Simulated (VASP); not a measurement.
# Band edges against the vacuum: InSb(110), part 2 of 3

Where do the bulk band edges lie against the vacuum outside InSb(110)?

VASP 6.6.1; PBE; plane waves and PAW (In, Sb).

So far. Step 3 (Relax the host again, on a new basis): The start already met the threshold, so nothing moved. Step 4 (Band edges of the bulk): The run ends at a pressure of -0.14 GPa.

## 5. Surface relaxation

System of this step: InSb(110). The cell holds 18 atoms: 9 In and 9 Sb. Its edges and angles: a = 4.707 Å, b = 6.656 Å, c = 34.826 Å, α = 90.0°, β = 90.0°, γ = 90.0°. It derives from InSb. 9 layers, cut at this functional's lattice. Vacuum lies along c.

All atoms relax at the fixed cell.

INCAR reads:

```
SYSTEM = InSb
PREC = Normal
ENCUT = 320
EDIFF = 1E-05
NELM = 120
ISMEAR = 0
SIGMA = 0.03
LREAL = Auto
ALGO = Fast
GGA = PE
NBANDS = 54
LORBIT = 11
LWAVE = .FALSE.
LCHARG = .FALSE.
KPAR = 2
NCORE = 2
IBRION = 2
NSW = 60
ISIF = 2
EDIFFG = -0.03
POTIM = 0.4
MAXMIX = 40
IDIPOL = 3
LDIPOL = .TRUE.
DIPOL = 0.5 0.5 0.5
```

POSCAR reads:

```
InSb
1.0
    4.7066070515      0.0000000000      0.0000000000
    0.0000000000      6.6561475250      0.0000000000
    0.0000000000      0.0000000000     34.8264282060
In Sb
9 9
Direct
    0.0000000000      0.0000000000      0.2297106100
    0.5000000000      0.5000000000      0.2972829600
    0.0000000000      0.0000000000      0.3648553000
    0.5000000000      0.5000000000      0.4324276500
    0.0000000000      0.0000000000      0.5000000000
    0.5000000000      0.5000000000      0.5675723500
    0.0000000000      0.0000000000      0.6351447000
    0.5000000000      0.5000000000      0.7027170400
    0.0000000000      0.0000000000      0.7702893900
    0.0000000000      0.7500000000      0.2972829600
    0.5000000000      0.2500000000      0.2297106100
    0.0000000000      0.7500000000      0.4324276500
    0.5000000000      0.2500000000      0.3648553000
    0.0000000000      0.7500000000      0.5675723500
    0.5000000000      0.2500000000      0.5000000000
    0.0000000000      0.7500000000      0.7027170400
    0.5000000000      0.2500000000      0.6351447000
    0.5000000000      0.2500000000      0.7702893900
```

KPOINTS reads:

```
Automatic mesh
0
Gamma
5 4 1
0 0 0
```

PAW data sets: In and Sb (PBE family, release 64).

Run with:

```
mpirun -np 4 vasp_std
```

Log:

```text
[banner, memory and clock lines left out]
running    4 mpi-ranks, on    1 nodes
 distrk:  each k-point on    2 cores,    2 groups
 distr:  one band on    2 cores,    1 groups

 POSCAR found type information on POSCAR InSb
 POSCAR found :  2 types and      18 ions
 LDA part: xc-table for (Slater+PW92), standard interpolation
 POSCAR, INCAR and KPOINTS ok, starting setup
 FFT: planning ... GRIDC
 FFT: planning ... GRID_SOFT
 FFT: planning ... GRID
 WAVECAR not read
 entering main loop
       N       E                     dE             d eps       ncg     rms          rms(c)
DAV:   1     0.277205610021E+03    0.27721E+03   -0.16128E+04   980   0.645E+02
DAV:   2    -0.296302028812E+02   -0.30684E+03   -0.29661E+03  1236   0.130E+02
DAV:   3    -0.600313524318E+02   -0.30401E+02   -0.29963E+02  1208   0.427E+01
DAV:   4    -0.612018379633E+02   -0.11705E+01   -0.11661E+01  1304   0.956E+00
DAV:   5    -0.612480615271E+02   -0.46224E-01   -0.46209E-01  1344   0.212E+00    0.114E+01
RMM:   6    -0.600514575312E+02    0.11966E+01   -0.12473E+00   972   0.222E+00    0.655E+00
RMM:   7    -0.598085306277E+02    0.24293E+00   -0.19492E+00   979   0.271E+00    0.116E+00
RMM:   8    -0.597755024783E+02    0.33028E-01   -0.19585E-01   977   0.130E+00    0.606E-01
RMM:   9    -0.597778842436E+02   -0.23818E-02   -0.40040E-02  1028   0.637E-01    0.439E-01
RMM:  10    -0.597795560461E+02   -0.16718E-02   -0.10305E-02  1048   0.298E-01    0.217E-01
RMM:  11    -0.597804316641E+02   -0.87562E-03   -0.52301E-03   977   0.205E-01    0.953E-02
RMM:  12    -0.597804585148E+02   -0.26851E-04   -0.10834E-03  1052   0.983E-02    0.570E-02
RMM:  13    -0.597807064935E+02   -0.24798E-03   -0.33719E-04   985   0.528E-02    0.253E-02
RMM:  14    -0.597808795484E+02   -0.17305E-03   -0.17435E-04   965   0.340E-02    0.187E-02
RMM:  15    -0.597810472001E+02   -0.16765E-03   -0.80246E-05   875   0.204E-02    0.869E-03
RMM:  16    -0.597810958331E+02   -0.48633E-04   -0.21254E-05   696   0.113E-02    0.632E-03
RMM:  17    -0.597811357781E+02   -0.39945E-04   -0.27512E-05   695   0.115E-02    0.357E-03
RMM:  18    -0.597811473291E+02   -0.11551E-04   -0.50635E-06   657   0.547E-03    0.403E-03
RMM:  19    -0.597811681706E+02   -0.20841E-04   -0.13877E-06   477   0.338E-03    0.169E-03
RMM:  20    -0.597811887672E+02   -0.20597E-04   -0.23874E-06   620   0.366E-03    0.130E-03
RMM:  21    -0.597812023386E+02   -0.13571E-04   -0.38234E-07   357   0.199E-03    0.544E-04
RMM:  22    -0.597812081350E+02   -0.57964E-05   -0.20647E-07   330   0.201E-03
   1 F= -.59781208E+02 E0= -.59781204E+02  d E =-.597812E+02
 curvature:   0.00 expect dE= 0.000E+00 dE for cont linesearch  0.000E+00
 trial: gam= 0.00000 g(F)=  0.194E+00 g(S)=  0.000E+00 ort = 0.000E+00 (trialstep = 0.100E+01)
 search vector abs. value=  0.194E+00
 bond charge predicted
       N       E                     dE             d eps       ncg     rms          rms(c)
DAV:   1    -0.599541605890E+02   -0.17296E+00   -0.12166E+00  1088   0.298E+00    0.344E-01
RMM:   2    -0.599591853671E+02   -0.50248E-02   -0.59680E-02   975   0.607E-01    0.131E-01
RMM:   3    -0.599599369739E+02   -0.75161E-03   -0.89453E-03   979   0.263E-01    0.870E-02
RMM:   4    -0.599600918869E+02   -0.15491E-03   -0.21957E-03  1009   0.134E-01    0.396E-02
RMM:   5    -0.599601404095E+02   -0.48523E-04   -0.63098E-04  1075   0.703E-02    0.246E-02
RMM:   6    -0.599601818064E+02   -0.41397E-04   -0.27089E-04   972   0.421E-02    0.195E-02
RMM:   7    -0.599601534153E+02    0.28391E-04   -0.63878E-05   936   0.239E-02    0.453E-03
RMM:   8    -0.599601594971E+02   -0.60818E-05   -0.13245E-05   662   0.120E-02
   2 F= -.59960159E+02 E0= -.59960159E+02  d E =-.178951E+00
[... from here on, the cycles between the ionic steps are left out ...]
   3 F= -.60316093E+02 E0= -.60316093E+02  d E =-.534885E+00
   4 F= -.60249506E+02 E0= -.60249506E+02  d E =-.468298E+00
   5 F= -.60405431E+02 E0= -.60405431E+02  d E =-.624223E+00
   6 F= -.60611462E+02 E0= -.60611462E+02  d E =-.206031E+00
   7 F= -.60829001E+02 E0= -.60828999E+02  d E =-.423569E+00
   8 F= -.60840418E+02 E0= -.60840417E+02  d E =-.434986E+00
   9 F= -.60916787E+02 E0= -.60916787E+02  d E =-.763695E-01
  10 F= -.60920568E+02 E0= -.60920567E+02  d E =-.801499E-01
  11 F= -.60935108E+02 E0= -.60935108E+02  d E =-.145409E-01
  12 F= -.60942208E+02 E0= -.60942208E+02  d E =-.216406E-01
  13 F= -.60950996E+02 E0= -.60950996E+02  d E =-.878819E-02
  14 F= -.60953300E+02 E0= -.60953300E+02  d E =-.110923E-01
  15 F= -.60959621E+02 E0= -.60959621E+02  d E =-.632064E-02
  16 F= -.60960080E+02 E0= -.60960080E+02  d E =-.677979E-02
  17 F= -.60962565E+02 E0= -.60962565E+02  d E =-.248451E-02
  18 F= -.60962623E+02 E0= -.60962623E+02  d E =-.254322E-02
 curvature:  -4.08 expect dE=-0.300E-02 dE for cont linesearch -0.612E-05
 trial: gam= 0.67736 g(F)=  0.735E-03 g(S)=  0.000E+00 ort = 0.537E-04 (trialstep = 0.409E+01)
 search vector abs. value=  0.169E-02
 bond charge predicted
       N       E                     dE             d eps       ncg     rms          rms(c)
DAV:   1    -0.609639685923E+02   -0.13477E-02   -0.18169E-01   984   0.123E+00    0.110E-01
RMM:   2    -0.609647887393E+02   -0.82015E-03   -0.91643E-03   972   0.250E-01    0.121E-01
RMM:   3    -0.609646740815E+02    0.11466E-03   -0.14446E-03   976   0.112E-01    0.384E-02
RMM:   4    -0.609648810010E+02   -0.20692E-03   -0.38052E-04  1045   0.558E-02    0.265E-02
RMM:   5    -0.609648798860E+02    0.11149E-05   -0.64888E-05   895   0.255E-02
  19 F= -.60964880E+02 E0= -.60964880E+02  d E =-.225642E-02
 trial-energy change:   -0.002256  1 .order   -0.002226   -0.003155   -0.001297
 step:   6.9451(harm=  6.9451)  dis= 0.01525  next Energy=   -60.965303 (dE=-0.268E-02)
 reached required accuracy - stopping structural energy minimisation
```

Run time: 6.6 min. Hardware: 4 MPI ranks of Intel Xeon 6975P-C (Granite Rapids), shared host; peak memory 1.2 GiB.

Parts of OUTCAR (step 5):

```text
   k-points           NKPTS =      9   k-points in BZ     NKDIM =      9   number of bands    NBANDS=     54

   ENCUT  =  320.0 eV  23.52 Ry    4.85 a.u.   6.86  9.71 50.80*2*pi/ulx,y,z

   NELECT =      72.0000    total number of electrons

 dipolmoment           0.000000      0.000000      0.000000 electrons x Angstroem

 E-fermi :   0.3938

 k-point     1 :       0.0000    0.0000    0.0000
  band No.  band energies     occupation
    ...
     32       0.0202      2.00000
     33       0.0364      2.00000
     34       0.0698      2.00000
     35       0.1985      2.00000
     36       0.2987      1.99999
     37       0.4889      0.00001
     38       1.2026      0.00000
     39       1.4838      0.00000
     40       1.5898      0.00000
     41       1.6987      0.00000
    ...

  Total       -1.8310191     -1.5571814     -0.8446112      0.0000000      0.0000000      0.0000000
  in kB       -2.6888318     -2.2867042     -1.2403025      0.0000000      0.0000000      0.0000000
  external PRESSURE =      -2.0719462 kB  Pullay stress =       0.0000000 kB

 POSITION                                       TOTAL-FORCE (eV/Angst)
 -----------------------------------------------------------------------------------
      0.00000      0.39325      8.55512        -0.000000      0.006924      0.002646
      2.35330      3.20155     10.22209        -0.000000     -0.011733      0.017988
      0.00000      6.59454     12.72127        -0.000000     -0.013368     -0.009724
      2.35330      3.27059     15.02078        -0.000000      0.000351      0.023459
      0.00000      6.62587     17.41321        -0.000000     -0.008557      0.000000
      2.35330      3.27059     19.80565        -0.000000      0.000351     -0.023459
      0.00000      6.59454     22.10516        -0.000000     -0.013368      0.009724
      2.35330      3.20155     24.60434        -0.000000     -0.011733     -0.017988
      0.00000      0.39325     26.27131        -0.000000      0.006924     -0.002646
      0.00000      4.87119     10.38549        -0.000000      0.020346      0.020100
      2.35330      1.77581      7.70625         0.000000      0.010942      0.004029
      0.00000      4.93882     15.06680         0.000000     -0.016355      0.017578
      2.35330      1.60683     12.65624         0.000000      0.021164      0.003390
      4.70661      4.93882     19.75963         0.000000     -0.016355     -0.017578
      2.35330      1.63832     17.41321        -0.000000     -0.027987      0.000000
      0.00000      4.87119     24.44094        -0.000000      0.020346     -0.020100
      2.35330      1.60683     22.17019         0.000000      0.021164     -0.003390
      2.35330      1.77581     27.12018         0.000000      0.010942     -0.004029
 -----------------------------------------------------------------------------------
    total drift:                               -0.000000     -0.043881      0.000002

  FREE ENERGIE OF THE ION-ELECTRON SYSTEM (eV)
  ---------------------------------------------------
  free  energy   TOTEN  =       -60.9648798860 eV

  energy  without entropy=      -60.9648798123  energy(sigma->0) =      -60.96487985

 vacuum level on the upper side and lower side of the slab         4.790         4.790

[... 1 part as in an earlier step ...]

[... 15 further parts left out ...]
```

CONTCAR:

```
InSb
   1.00000000000000
     4.7066070514999998    0.0000000000000000    0.0000000000000000
     0.0000000000000000    6.6561475249999997    0.0000000000000000
     0.0000000000000000    0.0000000000000000   34.8264282060000028
  In              Sb
     9     9
Direct
     0.0000000000000000    0.0590801490266665    0.2456501577561417
     0.5000000000000000    0.4809911094475564    0.2935153135743627
     0.0000000000000000    0.9907442946124806    0.3652764067117724
     0.5000000000000000    0.4913641921733122    0.4313040620414096
     0.0000000000000000    0.9954516992315585    0.5000000000000000
     0.5000000000000000    0.4913641921733122    0.5686959379585903
     0.0000000000000000    0.9907442946124806    0.6347235932882277
     0.5000000000000000    0.4809911094475564    0.7064846864256373
     0.0000000000000000    0.0590801490266665    0.7543498422438584
     0.0000000000000000    0.7318337894479404    0.2982071302637838
     0.5000000000000000    0.2667931601615811    0.2212759855463789
     0.0000000000000000    0.7419933428235430    0.4326255603787162
     0.5000000000000000    0.2414060488780570    0.3634089912760595
     1.0000000000000000    0.7419933428235430    0.5673744396212834
     0.5000000000000000    0.2461361276261668    0.5000000000000000
     0.0000000000000000    0.7318337894479404    0.7017928697362161
     0.5000000000000000    0.2414060488780570    0.6365910087239408
     0.5000000000000000    0.2667931601615811    0.7787240144536210
```

The gap is read on the k-mesh alone, so it is an upper bound where the band edges lie off the mesh. The run keeps the 4 symmetry operations of its start, so it cannot find a distortion of lower symmetry.

Relaxation path:

```
step  energy less that of the first step (eV)  largest force (eV/Å)
   1                                   0.0000                1.0976
   2                                  -0.1790                1.0014
   3                                  -0.5349                0.6950
   4                                  -0.4683                1.1681
   5                                  -0.6242                0.8183
   6                                  -0.8303                0.6814
   7                                  -1.0478                0.5746
   8                                  -1.0592                0.4570
   9                                  -1.1356                0.1981
  10                                  -1.1394                0.1661
  11                                  -1.1539                0.1330
  12                                  -1.1610                0.1103
  13                                  -1.1698                0.0809
  14                                  -1.1721                0.1271
  15                                  -1.1784                0.0569
  16                                  -1.1789                0.0605
  17                                  -1.1814                0.0596
  18                                  -1.1814                0.0611
  19                                  -1.1837                0.0286
```

The atoms that moved most (Å):

```
atom     dx      dy      dz  length
 In1  0.000   0.393   0.555   0.680
 In9  0.000   0.393  -0.555   0.680
Sb18  0.000   0.112   0.294   0.314
Sb11  0.000   0.112  -0.294   0.314
 In2  0.000  -0.127  -0.131   0.182
 In8  0.000  -0.127   0.131   0.182
Sb16  0.000  -0.121  -0.032   0.125
Sb10  0.000  -0.121   0.032   0.125
```

The relaxed structure:

```xyz
18
Lattice="4.7066 0.0000 0.0000 0.0000 6.6561 0.0000 0.0000 0.0000 34.8264" Properties=species:S:1:pos:R:3
In    0.0000    0.3932    8.5551
In    2.3533    3.2015   10.2221
In    0.0000   -0.0616   12.7213
In    2.3533    3.2706   15.0208
In    0.0000   -0.0303   17.4132
In    2.3533    3.2706   19.8056
In    0.0000   -0.0616   22.1052
In    2.3533    3.2015   24.6043
In    0.0000    0.3932   26.2713
Sb    0.0000    4.8712   10.3855
Sb    2.3533    1.7758    7.7063
Sb    0.0000    4.9388   15.0668
Sb    2.3533    1.6068   12.6562
Sb    0.0000    4.9388   19.7596
Sb    2.3533    1.6383   17.4132
Sb    0.0000    4.8712   24.4409
Sb    2.3533    1.6068   22.1702
Sb    2.3533    1.7758   27.1202
```

This step gave:

* electronic cycles: 160
* electrons: 72
* free energy (TOTEN): -60.9649 eV
* Fermi energy: 0.3938 eV
* metallic: no
* dipole moment: 0, 0, 0 e·Å
* gap on the k-mesh: 0.1902 eV
* least direct gap on the k-mesh: 0.1902 eV

The run ended after 19 ionic steps, 1.184 eV below its first step, once the forces on the free atoms met EDIFFG = -0.03.

[end of part 2 of 3]

[Lines on the potential files, build, host, timing and source positions are cut from VASP's logs without a mark.]

[Logs are printed without paths, hosts, clocks, repeated set-up lines and the standing remarks that a program may print on its own settings, such as how far it seeks lower states.]

[Hosts, paths, dates, database ids (printed as entryN), source tags and the programs' standing remarks are cut or masked in the printed files.]

[Runs that stopped without an error message from VASP are left out.]

[In band tables of VASP the shares of atoms and orbitals are scaled to a sum of 1 inside the atoms' spheres.]
